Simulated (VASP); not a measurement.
Output of a VASP run:

**OSZICAR**
```
       N       E                     dE             d eps       ncg     rms          rms(c)
DAV:   1     0.493495731140E+02    0.49350E+02   -0.74354E+03  3594   0.132E+03
DAV:   2    -0.150818983530E+02   -0.64431E+02   -0.59948E+02  4740   0.252E+02
DAV:   3    -0.184344354142E+02   -0.33525E+01   -0.32711E+01  4802   0.467E+01
DAV:   4    -0.184871400885E+02   -0.52705E-01   -0.52719E-01  4485   0.500E+00
DAV:   5    -0.184880400350E+02   -0.89995E-03   -0.89956E-03  4820   0.563E-01    0.274E+01
DAV:   6    -0.163529219448E+02    0.21351E+01   -0.19085E+01  4305   0.276E+01    0.248E+01
DAV:   7    -0.161667851480E+02    0.18614E+00   -0.14716E+00  4181   0.806E+00    0.172E+01
DAV:   8    -0.161701442934E+02   -0.33591E-02   -0.12971E-01  4012   0.393E+00    0.653E+00
DAV:   9    -0.161643480353E+02    0.57963E-02   -0.19643E-02  4442   0.115E+00    0.485E-01
DAV:  10    -0.161645704657E+02   -0.22243E-03   -0.61010E-04  4850   0.232E-01    0.321E-01
DAV:  11    -0.161645681117E+02    0.23540E-05   -0.95492E-05  4644   0.788E-02    0.167E-02
DAV:  12    -0.161645685492E+02   -0.43751E-06   -0.62338E-06  4452   0.219E-02    0.145E-02
DAV:  13    -0.161645684148E+02    0.13444E-06   -0.15450E-06  4791   0.893E-03    0.405E-03
DAV:  14    -0.161645684983E+02   -0.83486E-07   -0.54043E-08  2876   0.242E-03
   1 F= -.16164568E+02 E0= -.16164589E+02  d E =-.161646E+02
```

File OUTCAR:
```
------------------------ aborting loop because EDIFF is reached ----------------------------------------
  FORCE on cell =-STRESS in cart. coord.  units (eV):
  Direction    XX          YY          ZZ          XY          YZ          ZX
  --------------------------------------------------------------------------------------
  Total        0.3799107      0.1465109      0.3799107      0.0000000      0.0000000      0.0000000
  in kB       19.9121392      7.6790291     19.9121392      0.0000000      0.0000000      0.0000000
  external PRESSURE =      15.8344359 kB  Pullay stress =       0.0000000 kB
  volume of cell :       30.57
      direct lattice vectors                 reciprocal lattice vectors
     0.000000000  2.490000000  2.477550000    -0.201812274  0.200803213  0.201812274
     2.477550000  0.000000000  2.477550000     0.201812274 -0.200803213  0.201812274
     2.477550000  2.490000000  0.000000000     0.201812274  0.200803213 -0.201812274
 POSITION                                       TOTAL-FORCE (eV/Angst)
 -----------------------------------------------------------------------------------
      0.00000      0.00000      0.00000         0.000000      0.000000     -0.000000
      2.47755      2.49000      2.47755         0.000000      0.000000      0.000000
 -----------------------------------------------------------------------------------
    total drift:                                0.000000      0.000000      0.000000
  FREE ENERGIE OF THE ION-ELECTRON SYSTEM (eV)
  ---------------------------------------------------
  free  energy   TOTEN  =       -16.1645684983 eV

  energy  without entropy=      -16.1646292843  energy(sigma->0) =      -16.16458876

 reached required accuracy - stopping structural energy minimisation
```
(Selected blocks of OUTCAR.)

POSCAR:
```
GdN
1
    0.0000000000     2.4900000000     2.4775500000
    2.4775500000     0.0000000000     2.4775500000
    2.4775500000     2.4900000000     0.0000000000
Gd N
1 1
Direct
  0.0000000000   0.0000000000   0.0000000000
  0.5000000000   0.5000000000   0.5000000000
```

Task: Write an INCAR and KPOINTS that could have produced this output.

Result: Several could match; the one computed here: the input of the run itself, PBE GGA, plane waves, VASP's PBE PAW potentials (set 64).

KPOINTS:
```
Automatic
0
gamma
12 12 12
```

INCAR:
```
SYSTEM = GdN
PREC = Accurate
ENCUT = 600
EDIFF = 1E-7
NELM = 100
ALGO = Normal
LREAL = .FALSE.
LASPH = .TRUE.
ISMEAR = 1
SIGMA = 0.1
GGA = PE
LMAXMIX = 6
LWAVE = .FALSE.
LCHARG = .FALSE.
ISIF = 2
IBRION = 2
NSW = 30
EDIFFG = -0.01
```

POTCAR, in this order: Gd_3 N (PBE.64 set). Program: vasp_std.

The 4f electrons are frozen in the core of the lanthanide potential, so 4f levels, which can set the real gap, and their magnetism are missing.

The compound is GdN in the rock salt structure. This cell was strained or had an atom moved on purpose.
